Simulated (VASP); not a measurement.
Here is the system:

```
Pd
1.0
    2.78821     0.00000     0.00000
   -1.39410     2.41466     0.00000
    0.00000     0.00000    31.14078
Pd
7
Cartesian
  0.00000   0.00000   8.73754
  1.39411   0.80489  11.02273
  0.00000   1.60977  13.29366
  0.00000   0.00000  15.57039
  1.39411   0.80489  17.84713
  0.00000   1.60977  20.11806
 -1.39410   2.41466  22.40324
```

Level of theory: PBE GGA, VASP's PBE PAW potentials (set 64) (plane waves; VASP). Settings: PREC = Normal, 400 eV cut-off, 11×11×1 Γ-centred mesh, first-order Methfessel-Paxton smearing of 0.10 eV, potentials Pd.

### Question
Predict the energy per atom (σ→0), band gap (on the k-mesh) with the smallest direct gap where there is one.

### Answer

The band gap (on the k-mesh) comes out as none (metal, semimetal or under 0.01 eV) and the energy per atom (σ→0) is -5051 meV/atom.

The absolute energy has meaning only against runs of the same code, potentials and settings.

The cell is a thin slab with vacuum, built from Pd (fcc): (111) face.
